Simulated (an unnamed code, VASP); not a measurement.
# Cross-check of Be3Bi between VASP and the unnamed code

One calculation is typed for both programs; each brings its own data sets. How far apart do they land? The cell is taken from a series of runs on this material, whose earlier steps may have relaxed, scaled, displaced or heated it; both programs get it as it stands.

Main program and level: unnamed code; plane waves, with VASP 6.6.1 beside it; PBE.

### Step 1. The starting structure

The structure is cubic, space group Pm-3m (No. 221). The conventional cell has a = 3.867 Å, b = 3.867 Å, c = 3.867 Å, α = 90.00°, β = 90.00°, γ = 90.00°. Nearest to Bi lie 12 Be at 2.73 Å. Nearest to Be lie 8 Be at 2.73 Å and 4 Bi at 2.73 Å. Farther neighbours are not listed.

### Step 2. VASP: relaxation of cell and atoms, PBE

The relaxed volume is the usual yardstick between codes: in a stiff, nearly cubic crystal its relative difference is about their pressure difference at one cell divided by the bulk modulus.

Lines of VASP's logs that name or quote its potential files are left out.

INCAR

```
PREC = Accurate
ENCUT = 600
EDIFF = 1E-6
ISMEAR = -1
SIGMA = 0.05
LREAL = F
LASPH = T
NELM = 100
ALGO = Normal
ISIF = 3
LWAVE = F
LCHARG = F
GGA = PE
IBRION = 2
NSW = 90
EDIFFG = -0.015
```

POSCAR

```
Be3Bi
1.0
    3.8670000000      0.0000000000      0.0000000000
    0.0000000000      3.8670000000      0.0000000000
    0.0000000000      0.0000000000      3.8670000000
Bi Be
1 3
Direct
    0.0000000000      0.0000000000      0.0000000000
    0.5000000000      0.5000000000      0.0000000000
    0.5000000000      0.0000000000      0.5000000000
    0.0000000000      0.5000000000      0.5000000000
```

KPOINTS

```
Automatic mesh
0
Gamma
  7 7 7
```

PAW data sets: Bi_d and Be (PBE family, release 64).

Launch:

```sh
$ mpirun -np 1 vasp_std > vasp.out
```

Numbers of over 12 decimals in the logs are rounded to 6 here.

The log of the run:

```text
[banner, memory and clock lines left out]
POSCAR found type information on POSCAR BiBe
 POSCAR found :  2 types and       4 ions
 LDA part: xc-table for (Slater+PW92), standard interpolation
 POSCAR, INCAR and KPOINTS ok, starting setup
 FFT: planning ... GRIDC
 FFT: planning ... GRID_SOFT
 FFT: planning ... GRID
 WAVECAR not read
 entering main loop
N       E                     dE             d eps       ncg     rms          rms(c)
DAV:   1     0.138051377783E+03    0.13805E+03   -0.11136E+04   560   0.168E+03
DAV:   2    -0.228060632612E+01   -0.14033E+03   -0.13830E+03   578   0.387E+02
DAV:   3    -0.115297091905E+02   -0.92491E+01   -0.91414E+01   764   0.103E+02
DAV:   4    -0.117108354992E+02   -0.18113E+00   -0.18091E+00   740   0.162E+01
DAV:   5    -0.117168657748E+02   -0.60303E-02   -0.60298E-02   830   0.272E+00    0.158E+00
DAV:   6    -0.115883620324E+02    0.12850E+00   -0.25286E-01   758   0.575E+00    0.823E-01
DAV:   7    -0.115681327255E+02    0.20229E-01   -0.76005E-02   746   0.250E+00    0.305E-01
DAV:   8    -0.115656221383E+02    0.25106E-02   -0.73046E-03   754   0.106E+00    0.442E-02
DAV:   9    -0.115654630873E+02    0.15905E-03   -0.56784E-04   730   0.335E-01    0.228E-02
DAV:  10    -0.115654471921E+02    0.15895E-04   -0.12410E-04   776   0.138E-01    0.881E-03
DAV:  11    -0.115654445997E+02    0.25924E-05   -0.12258E-05   740   0.413E-02    0.166E-03
DAV:  12    -0.115654444662E+02    0.13350E-06   -0.65747E-07   490   0.110E-02
   1 F= -.11565444E+02 E0= -.11560986E+02  d E =-.115654E+02
       N       E                     dE             d eps       ncg     rms          rms(c)
DAV:   1    -0.117563535272E+02   -0.19091E+00   -0.48571E+00   722   0.413E+01    0.210E+00
DAV:   2    -0.116050234404E+02    0.15133E+00   -0.31263E-01   716   0.104E+01    0.878E-01
DAV:   3    -0.115794756992E+02    0.25548E-01   -0.12332E-01   820   0.586E+00    0.791E-02
DAV:   4    -0.115789763716E+02    0.49933E-03   -0.43003E-03   684   0.692E-01    0.427E-02
DAV:   5    -0.115789957957E+02   -0.19424E-04   -0.38119E-04   754   0.339E-01    0.390E-02
DAV:   6    -0.115790041612E+02   -0.83655E-05   -0.17472E-04   662   0.977E-02    0.933E-03
DAV:   7    -0.115789988455E+02    0.53157E-05   -0.46939E-05   734   0.835E-02    0.422E-03
DAV:   8    -0.115789992366E+02   -0.39114E-06   -0.66254E-06   698   0.270E-02
   2 F= -.11578999E+02 E0= -.11573945E+02  d E =-.135548E-01
[... lines that VASP prints between these steps are left out, but for these:]
 reached required accuracy - stopping structural energy minimisation
```

From OUTCAR (step 2):

```text
 ion  position               nearest neighbor table
   1  0.000  0.000  0.000-   2 2.73   3 2.73   4 2.73   3 2.73   4 2.73   2 2.73   4 2.73   4 2.73
                             2 2.73   3 2.73   3 2.73   2 2.73
   2  0.500  0.500  0.000-   1 2.73   1 2.73   1 2.73   1 2.73
   3  0.500  0.000  0.500-   1 2.73   1 2.73   1 2.73   1 2.73
   4  0.000  0.500  0.500-   1 2.73   1 2.73   1 2.73   1 2.73

----------------------------------------------------------------------------------------

  volume of cell :      57.8259

  direct lattice vectors                    reciprocal lattice vectors
     3.867000000  0.000000000  0.000000000     0.258598397  0.000000000  0.000000000
     0.000000000  3.867000000  0.000000000     0.000000000  0.258598397  0.000000000
     0.000000000  0.000000000  3.867000000     0.000000000  0.000000000  0.258598397

 Following reciprocal coordinates:
            Coordinates               Weight
  0.000000  0.000000  0.000000      1.000000
  0.142857  0.000000  0.000000      6.000000
  0.285714  0.000000  0.000000      6.000000
  0.428571  0.000000  0.000000      6.000000
  0.142857  0.142857  0.000000     12.000000
  0.285714  0.142857  0.000000     24.000000
  0.428571  0.142857  0.000000     24.000000
  0.285714  0.285714  0.000000     12.000000
  0.428571  0.285714  0.000000     24.000000
  0.428571  0.428571  0.000000     12.000000
  0.142857  0.142857  0.142857      8.000000
  0.285714  0.142857  0.142857     24.000000
  0.428571  0.142857  0.142857     24.000000
  0.285714  0.285714  0.142857     24.000000
  0.428571  0.285714  0.142857     48.000000
  0.428571  0.428571  0.142857     24.000000
  0.285714  0.285714  0.285714      8.000000
  0.428571  0.285714  0.285714     24.000000
  0.428571  0.428571  0.285714     24.000000
  0.428571  0.428571  0.428571      8.000000
[...]
5     -15.7553      2.00000
      6      -5.1444      2.00000
      7      -0.3020      2.00000
      8       3.9549      2.00000
      9       5.8172      2.00000
     10       6.2192      2.00000
     11       7.7892      0.00631
     12       8.0338      0.00005
     13       9.7427      0.00000
     14      10.0205      0.00000

 k-point     8 :       0.2857    0.2857    0.0000
  band No.  band energies     occupation
      1     -15.7962      2.00000
      2     -15.7786      2.00000
      3     -15.7648      2.00000
      4     -15.7644      2.00000
      5     -15.7608      2.00000
      6      -5.1581      2.00000
      7       1.0569      2.00000
      8       1.6839      2.00000
      9       5.5824      2.00000
     10       5.7628      2.00000
     11       7.7696      0.00931
     12      10.0822      0.00000
     13      10.1661      0.00000
     14      10.8320      0.00000

 k-point     9 :       0.4286    0.2857    0.0000
  band No.  band energies     occupation
      1     -15.7927      2.00000
      2     -15.7857      2.00000
      3     -15.7717      2.00000
      4     -15.7640      2.00000
      5     -15.7442      2.00000
      6      -4.7836      2.00000
      7       0.1868      2.00000
      8       2.0626      2.00000
      9       4.4314      2.00000
     10       6.4744      2.00000
     11       8.2232      0.00000
     12       8.5796      0.00000
     13      10.3021      0.00000
     14      11.0765      0.00000

 k-point    10 :       0.4286    0.4286    0.0000
  band No.  band energies     occupation
      1     -15.7927      2.00000
      2     -15.7863      2.00000
      3     -15.7710      2.00000
      4     -15.7709      2.00000
      5     -15.7302      2.00000
      6      -4.4122      2.00000
      7       0.7731      2.00000
      8       0.9385      2.00000
      9       3.1235      2.00000
     10       7.4131      1.70786
     11       8.6131      0.00000
     12       9.3490      0.00000
     13       9.6327      0.00000
     14      10.8653      0.00000

------------------------ aborting loop because EDIFF is reached ----------------------------------------

  FORCE on cell =-STRESS in cart. coord.  units (eV):
  Direction    XX          YY          ZZ          XY          YZ          ZX
  --------------------------------------------------------------------------------------
  augment   132.75358   132.75358   132.75358    -0.00000    -0.00000    -0.00000
  -------------------------------------------------------------------------------------
  Total        0.0524169      0.0524169      0.0524169      0.0000000      0.0000000     -0.0000000
  in kB        1.4085921      1.4085921      1.4085921      0.0000000      0.0000000     -0.0000000
  external PRESSURE =       1.4085921 kB  Pullay stress =       0.0000000 kB

 VOLUME and BASIS-vectors are now :
 -----------------------------------------------------------------------------
  energy-cutoff  :      600.00
  volume of cell :       59.62
      direct lattice vectors                 reciprocal lattice vectors
     3.906600542  0.000000000  0.000000000     0.255977029 -0.000000000  0.000000000
     0.000000000  3.906600542  0.000000000    -0.000000000  0.255977029  0.000000000
    -0.000000000 -0.000000000  3.906600542    -0.000000000 -0.000000000  0.255977029

 POSITION                                       TOTAL-FORCE (eV/Angst)
 -----------------------------------------------------------------------------------
      0.00000      0.00000      0.00000        -0.000000     -0.000000      0.000000
      1.95330      1.95330      0.00000         0.000000      0.000000      0.000000
      1.95330     -0.00000      1.95330         0.000000     -0.000000      0.000000
     -0.00000      1.95330      1.95330         0.000000      0.000000      0.000000
 -----------------------------------------------------------------------------------
    total drift:                                0.000000      0.000000      0.000000

  FREE ENERGIE OF THE ION-ELECTRON SYSTEM (eV)
  ---------------------------------------------------
  free  energy   TOTEN  =       -11.5789992366 eV

  energy  without entropy=      -11.5688906741  energy(sigma->0) =      -11.57394496

 reached required accuracy - stopping structural energy minimisation

[... 10 further parts left out ...]
```

### Step 3. The unnamed code: relaxation of cell and atoms, PBE

The unnamed code runs on its PAW soft_1 files.

The same cell, functional, mesh and smearing now go to the unnamed code, which takes its cutoff from its data sets.

input.yaml

```yaml
crystal:
  lattice:
    - [3.867, 0.0, 0.0]
    - [0.0, 3.867, 0.0]
    - [0.0, 0.0, 3.867]
  atoms:
    - { symbol: Bi, position: [0.0, 0.0, 0.0] }
    - { symbol: Be, position: [0.5, 0.5, 0.0] }
    - { symbol: Be, position: [0.5, 0.0, 0.5] }
    - { symbol: Be, position: [0.0, 0.5, 0.5] }
kpoints:
  mp_grid: { grid: [7, 7, 7] }
scf:
  occupations: { method: fermi_dirac, width: 0.05 }
hamiltonian:
  xc: pbe
  pseudopotentials: { kind: paw, paw: { folder: soft_1 } }
relax:
  f_tol: 0.015
  max_steps: 70
  cell: {}
output:
  forces: true
  stress: true
```

Launch:

```sh
$ dft run input.yaml --threads 4 --pin off --max-ram 8192MiB --backend cpu --events-out ev --progress --plain --runs-dir out
```

The log of the run:

```text
Engine: dft, aarch64-unknown-linux-gnu
Pseudopotentials: kind: paw
Pseudopotential: Bi, paw, valence charge 15, recommended cutoff 420 eV (normal), soft_1/Bi.paw
Pseudopotential: Be, paw, valence charge 2, recommended cutoff 420 eV (normal), soft_1/Be.paw
Functional definition: PBE
  parameter kappa = 0.804
  parameter beta = 0.066725
  exchange = pbe_x(kappa = kappa, mu = beta*pi^2/3)
  correlation = pbe_c(beta = beta)
Crystal: 4 atoms, lattice volume = 57.826 Å³
Basis set: ecut = 420 eV, 1141 PW (Γ), exchange–correlation on 54×54×54 points (8 copies of the dense FFT grid, shifted against one another)
Bands: 15, of which v1, the nominal top of the filled ones, is band 11 counted from 1 (10 counted from 0)
Symmetry: 48 space group operations
Space group: Pm-3m (ITA 221), of the structure as read, at distance tolerance 3.9e-5 Å
k-points: 20 of 343
Non-local potential: Bi, projectors of the file, l = 0: 2, l = 1: 2, l = 2: 2, l = 3: 1
Non-local potential: Be, projectors of the file, l = 0: 2, l = 1: 2, l = 2: 1
PAW form: soft (Blöchl's): semilocal exchange-correlation on the pseudo side does not see the compensation charge
PAW one-centre angular grid: Bi, 590 points (default); XC on 64 Gauss nodes
PAW one-centre angular grid: Be, 110 points (default); XC on 64 Gauss nodes
Initial density: superposition of atomic densities (chi_scale 0.1, normalization cell, long waves kept (reshape's long-wave potential 0.00 eV rms))
Initial wavefunctions: pseudopotential atomic-orbital guess
Functional: x = pbe(κ = 0.804, μ = 0.219515), c = pbe(β = 0.066725)
SCF iter   1: F=—  HF=-12674.167123 eV  |F-HF|=—  |Δ(HF+E_count)|=         —  Δρ=2.21e-2  dr2=7.31e-1  ethr=3.10e-3  ⟨swp⟩=6.1  Hψ=1699  notcnv=0
preconditioner: auto → Resta (q_TF=auto, 2.304 Å⁻¹)  ε∞=2.9  [insulator: Δε(μ)=0.179 eV  Ē_g=16.034 eV  σ=0.050 eV  W_gap=0.71  n_scr=18 (ndim 8)  ℏωp=22.4 eV  f_vac=0.000  D(μ)=1.35/eV (n_scr^D=6)  ε∞_Penn≈2.9]
SCF iter   2: F=—  HF=-12673.921559 eV  |F-HF|=—  |Δ(HF+E_count)|=   2.46e-1  Δρ=9.64e-3  dr2=9.25e-2  ethr=3.10e-3  ⟨swp⟩=2.6  Hψ=605  notcnv=0  defer=1
preconditioner: auto → Kerker (q_TF=auto, 2.304 Å⁻¹)  [metal: Δε(μ)=0.113 eV  Ē_g=8.215 eV  σ=0.050 eV  W_gap=0.45  n_scr=18 (ndim 8)  ℏωp=16.2 eV  f_vac=0.000  D(μ)=1.25/eV (n_scr^D=6)]
SCF iter   3: F=—  HF=-12673.894625 eV  |F-HF|=—  |Δ(HF+E_count)|=   2.69e-2  Δρ=2.87e-3  dr2=2.97e-3  ethr=4.40e-4  ⟨swp⟩=2.1  Hψ=480  notcnv=0  defer=1
SCF iter   4: F=—  HF=-12673.895062 eV  |F-HF|=—  |Δ(HF+E_count)|=   4.37e-4  Δρ=6.44e-4  dr2=2.14e-4  ethr=1.42e-5  ⟨swp⟩=1.1  Hψ=314  notcnv=0  defer=1
SCF iter   5: F=—  HF=-12673.895056 eV  |F-HF|=—  |Δ(HF+E_count)|=   6.32e-6  Δρ=9.46e-5  dr2=5.29e-6  ethr=1.02e-6  ⟨swp⟩=1.0  Hψ=299  notcnv=0  defer=1
SCF iter   6: F=—  HF=-12673.895006 eV  |F-HF|=—  |Δ(HF+E_count)|=   4.92e-5  Δρ=1.67e-5  dr2=2.41e-7  ethr=2.52e-8  ⟨swp⟩=2.0  Hψ=403  notcnv=0  defer=1
SCF iter   7: F=-12673.895006 eV  HF=-12673.895006 eV  |F-HF|=4.09e-9  |Δ(HF+E_count)|=   4.59e-8  Δρ=2.58e-6  dr2=6.14e-9  ethr=4.76e-10  ⟨swp⟩=4.2  Hψ=911  notcnv=0
SCF 1 converged in 7 iterations: F = -12673.895006 eV  dr2 = 6.14e-9
  greatest PAW one-centre occupation: 0.987 electrons in one spin orbital (limit 2), on the Bi atom at site 0 (counted from 0), in its partial waves of l = 2
relax step   1: F+E_penalty+E_count = -12673.89500636 eV  Δ(F+E_penalty+E_count) = +0.000e0 eV  max|allowed force component| = 2.038e-30 eV/Å  Δτ_max = 0.0000 Å  P = +2.356 GPa  Ω = 57.826 Å³  (7 SCF iters, dr2 threshold 1.00e-7 eV, accepted)
[...]
relax step   2: F+E_penalty+E_count = -12673.89734190 eV  Δ(F+E_penalty+E_count) = -2.336e-3 eV  max|allowed force component| = 1.767e-31 eV/Å  Δτ_max = 0.0000 Å  P = -1.906 GPa  Ω = 61.524 Å³  energy of the carried Pulay correction = -4.703e-4 eV  (5 SCF iters, dr2 threshold 4.00e-7 eV, accepted)
[...]
relax step   3: F+E_penalty+E_count = -12673.90843811 eV  Δ(F+E_penalty+E_count) = -1.110e-2 eV  max|allowed force component| = 1.032e-31 eV/Å  Δτ_max = 0.0000 Å  P = -0.088 GPa  Ω = 59.813 Å³  energy of the carried Pulay correction = -2.564e-4 eV  (5 SCF iters, dr2 threshold 4.00e-7 eV, accepted)
[...]
relax step   4: F+E_penalty+E_count = -12673.90846952 eV  Δ(F+E_penalty+E_count) = -3.141e-5 eV  max|allowed force component| = 1.372e-30 eV/Å  Δτ_max = 0.0000 Å  P = +0.004 GPa  Ω = 59.733 Å³  energy of the carried Pulay correction = -2.462e-4 eV  (3 SCF iters, dr2 threshold 1.94e-8 eV, accepted)
[...]
relax step   5: F+E_penalty+E_count = -12673.90873438 eV  Δ(F+E_penalty+E_count) = -2.649e-4 eV  max|allowed force component| = 5.752e-31 eV/Å  Δτ_max = 0.0000 Å  P = +0.008 GPa  Ω = 59.733 Å³  stress off target by 7.97e-3 GPa  SCF on the basis re-selected at this cell (its energy is not comparable with the rows above)  (5 SCF iters)
basis re-selected at this cell: Δ(F+E_penalty+E_count) = -2.649e-4 eV, ΔP = +0.004 GPa vs the last step (what re-selecting the basis moved, of the pressure what is left beyond the Pulay correction that the steps carried, after the strain that the cell walked since its last selection, with what the two solves' SCF thresholds leave and, on support functions, any second-order correction that the steps lacked; it is no m [...]
SCF converged after 5 iterations
Free energy (F): -12673.908734 eV
Harris-Foulkes:  -12673.908734 eV  (|F-HF|=9.09e-12)
Internal energy: -12673.898493 eV  (E = F + TS)
E sigma→0 (E₀):  -12673.903614 eV
Entropy (-TS):   -0.010241 eV (-2.560 meV/atom)
Fermi energy:    9.918090 eV
--- Per-component energies (eV) ---
  E_band       = -83.568463
  E_kinetic    = 308.454782
  E_local      = -1468.028302  (includes V_loc(G=0)·N_el)
  E_nonlocal   = 420.674241
  E_hartree    = 572.096098
  E_xc         = -208.419785
  E_vxc        = -187.840675  (∫ρ·V_xc dr)
  E_paw        = -10841.277186  (= ΣΔE_a)
  E_vpaw       = -301.020937  (= ΣTr[D̂ρ^β])
  E_aug_tail   = 0.000213  (compensation charges beyond the density's cutoff)
  E_ewald      = -1457.398553
  E_smearing   = -0.010241  (= −TS)
  E_closure    = 0.000000  (closes the sum)
  Σ components = -12673.908734   (vs F -12673.908734, Δ=0.00e0)
--- Forces (eV/Å), atoms counted from 1 ---
  atom   1  Bi     0.00000000     0.00000000    -0.00000000
  atom   2  Be    -0.00000000     0.00000000     0.00000000
  atom   3  Be    -0.00000000     0.00000000    -0.00000000
  atom   4  Be     0.00000000    -0.00000000     0.00000000
  max |Σ_I F_I| component: 5.92e-31 eV/Å
--- Stress (GPa, compression-positive) ---
        0.007975      -0.000000      -0.000000
       -0.000000       0.007975       0.000000
       -0.000000       0.000000       0.007975
  P = ⅓ Tr σ = 0.0080 GPa (0.080 kbar)
--- Relaxed structure (4 steps of the walk, 4 accepted, 1 SCFs on fresh bases) ---
  F+E_penalty+E_count = -12673.90873438 eV   max|allowed force component| = 5.752e-31 eV/Å   (the final SCF, on the basis selected at the relaxed cell)
  cell:  # Å, volume = 59.7325 Å³
    - [3.909042, 0, 0]
    - [0, 3.909042, 0]
    - [0, 0, 3.909042]
  atoms:
    - { symbol: Bi, position: [0, 0, 0] }
    - { symbol: Be, position: [0.500000, 0.500000, 0] }
    - { symbol: Be, position: [0.500000, 0, 0.500000] }
    - { symbol: Be, position: [0, 0.500000, 0.500000] }
```

It took 1.4 s on 4 threads of Arm Neoverse V2, shared host; peak memory 0.31 GiB.

### Step 4. Comparison

Known differences besides the potentials themselves: the cutoff is 420 eV in the unnamed code and 600 eV in VASP; the unnamed code adds a Pulay correction to the stress that steers its cell, VASP none. Total energies have different zeros and are not compared.

Compared:

```
                                         quantity  unnamed  VASP  difference
                                      volume (Å³)   59.73  59.62     +0.19 %
edge a after relaxation, in the typed setting (Å)   3.909  3.907     +0.06 %
```

### Step 5. Results

- difference in volume (relaxation of cell and atoms, PBE): 0.19 %

What this shows: The difference in volume is 0.19 % (relaxation of cell and atoms, PBE), within the 1.2 % picked in this series as the mark of a large difference, as far as the stopping tolerances let one tell. Such differences can come from data sets, numerical settings and the points named under the comparisons, not from the functional's error against experiment.

[Lines on the potential files, build, host, timing and source positions are cut from VASP's logs without a mark.]

[Logs are printed without paths, hosts, clocks, repeated set-up lines and the standing remarks that a program may print on its own settings, such as how far it seeks lower states.]

[Hosts, paths, dates, database ids (printed as entryN), source tags and the programs' standing remarks are cut or masked in the printed files.]

[VASP runs that did not converge can be left out without a line of their own.]
